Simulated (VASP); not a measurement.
Computed with PBE GGA, VASP's PBE PAW potentials (set 64) (plane waves; VASP).

A VASP calculation is set up with these files.

File KPOINTS:
```
Automatic mesh
0
Gamma
1 1 1
0 0 0
```

**POSCAR**
```
Mn atom
1
   12.0000000000     0.0000000000     0.0000000000
    0.0000000000    12.5000000000     0.0000000000
    0.0000000000     0.0000000000    13.0000000000
Mn
1
Direct
  0.0000000000   0.0000000000   0.0000000000
```

**INCAR**
```
# general
SYSTEM   =  Mn atom
PREC     =  Normal
ENCUT    =  520
LREAL    =  .FALSE.
LASPH    =  .TRUE.
ISYM     =  0

# electronic loop
EDIFF    =  1E-6
NELM     =  100
ALGO     =  Normal
LMAXMIX  =  4

# smearing
ISMEAR   =  0
SIGMA    =  0.01

# functional
GGA      =  PE

# spin
ISPIN    =  2
MAGMOM   =  5
NUPDOWN  =  5

# output
LWAVE    =  .TRUE.
LCHARG   =  .FALSE.
LORBIT   =  10
```

POTCAR, in this order: Mn_pv (PBE.64 set). Program: vasp_gam.

What VASP printed:

File OSZICAR:
```
       N       E                     dE             d eps       ncg     rms          rms(c)
DAV:   1     0.481228793089E+02    0.48123E+02   -0.42657E+03    78   0.526E+02
DAV:   2     0.371247961732E+01   -0.44410E+02   -0.41869E+02    57   0.161E+02
DAV:   3    -0.521516891301E+01   -0.89276E+01   -0.87896E+01    80   0.382E+01
DAV:   4    -0.550856639433E+01   -0.29340E+00   -0.29319E+00    70   0.855E+00
DAV:   5    -0.551280614743E+01   -0.42398E-02   -0.42396E-02    60   0.948E-01    0.561E+00
DAV:   6    -0.507580036716E+01    0.43701E+00   -0.30449E+00    65   0.142E+01    0.460E+00
DAV:   7    -0.516025262903E+01   -0.84452E-01   -0.15106E-01    57   0.370E+00    0.353E+00
DAV:   8    -0.513242744325E+01    0.27825E-01   -0.25900E-02    52   0.168E+00    0.178E+00
DAV:   9    -0.513909955620E+01   -0.66721E-02   -0.13435E-02    52   0.114E+00    0.130E+00
DAV:  10    -0.514052879845E+01   -0.14292E-02   -0.43856E-03    52   0.378E-01    0.400E-02
DAV:  11    -0.514455147762E+01   -0.40227E-02   -0.58611E-04    60   0.855E-02    0.332E-02
DAV:  12    -0.514665916039E+01   -0.21077E-02   -0.38158E-04    52   0.506E-02    0.223E-02
DAV:  13    -0.514619453478E+01    0.46463E-03   -0.30246E-04    52   0.551E-02    0.125E-02
DAV:  14    -0.514667222345E+01   -0.47769E-03   -0.48999E-05    52   0.189E-02    0.891E-03
DAV:  15    -0.514732078449E+01   -0.64856E-03   -0.14282E-04    52   0.273E-02    0.426E-03
DAV:  16    -0.514735084608E+01   -0.30062E-04   -0.15276E-05    44   0.102E-02    0.302E-03
DAV:  17    -0.514738626458E+01   -0.35418E-04   -0.87108E-06    44   0.694E-03    0.242E-03
DAV:  18    -0.514746747954E+01   -0.81215E-04   -0.94254E-06    44   0.747E-03    0.170E-03
DAV:  19    -0.514747430919E+01   -0.68296E-05   -0.14838E-06    44   0.414E-03    0.103E-03
DAV:  20    -0.514748725788E+01   -0.12949E-04   -0.15160E-06    44   0.241E-03    0.518E-04
DAV:  21    -0.514750016945E+01   -0.12912E-04   -0.77899E-07    44   0.172E-03    0.545E-04
DAV:  22    -0.514750247561E+01   -0.23062E-05   -0.18963E-07    36   0.118E-03    0.247E-04
DAV:  23    -0.514750428379E+01   -0.18082E-05   -0.20224E-07    36   0.102E-03    0.198E-04
DAV:  24    -0.514750518809E+01   -0.90430E-06   -0.51193E-08    36   0.609E-04
   1 F= -.51475052E+01 E0= -.51475052E+01  d E =-.366765E-30  mag=     5.0000
```

### OUTCAR
```
------------------------ aborting loop because EDIFF is reached ----------------------------------------
  FORCE on cell =-STRESS in cart. coord.  units (eV):
  Direction    XX          YY          ZZ          XY          YZ          ZX
  --------------------------------------------------------------------------------------
  Total       -0.0088502     -0.0038488     -0.0077784      0.0000016     -0.0000035      0.0000007
  in kB       -0.0072716     -0.0031623     -0.0063909      0.0000014     -0.0000029      0.0000006
  external PRESSURE =      -0.0056083 kB  Pullay stress =       0.0000000 kB
  volume of cell :     1950.00
      direct lattice vectors                 reciprocal lattice vectors
    12.000000000  0.000000000  0.000000000     0.083333333  0.000000000  0.000000000
     0.000000000 12.500000000  0.000000000     0.000000000  0.080000000  0.000000000
     0.000000000  0.000000000 13.000000000     0.000000000  0.000000000  0.076923077
 POSITION                                       TOTAL-FORCE (eV/Angst)
 -----------------------------------------------------------------------------------
      0.00000      0.00000      0.00000         0.000001     -0.000001     -0.000000
 -----------------------------------------------------------------------------------
    total drift:                                0.000001     -0.000001     -0.000000
  FREE ENERGIE OF THE ION-ELECTRON SYSTEM (eV)
  ---------------------------------------------------
  free  energy   TOTEN  =        -5.1475051881 eV

  energy  without entropy=       -5.1475051881  energy(sigma->0) =       -5.14750519

 total charge

# of ion       s       p       d       tot
------------------------------------------
    1        0.542   5.970   4.645  11.157

 magnetization (x)

# of ion       s       p       d       tot
------------------------------------------
    1        0.058  -0.001   4.645   4.702
```
(Selected blocks of OUTCAR.)

The atom is in its high-spin 3d5 4s2 ground state, with five unpaired d electrons.

The cell is a free atom in a box.
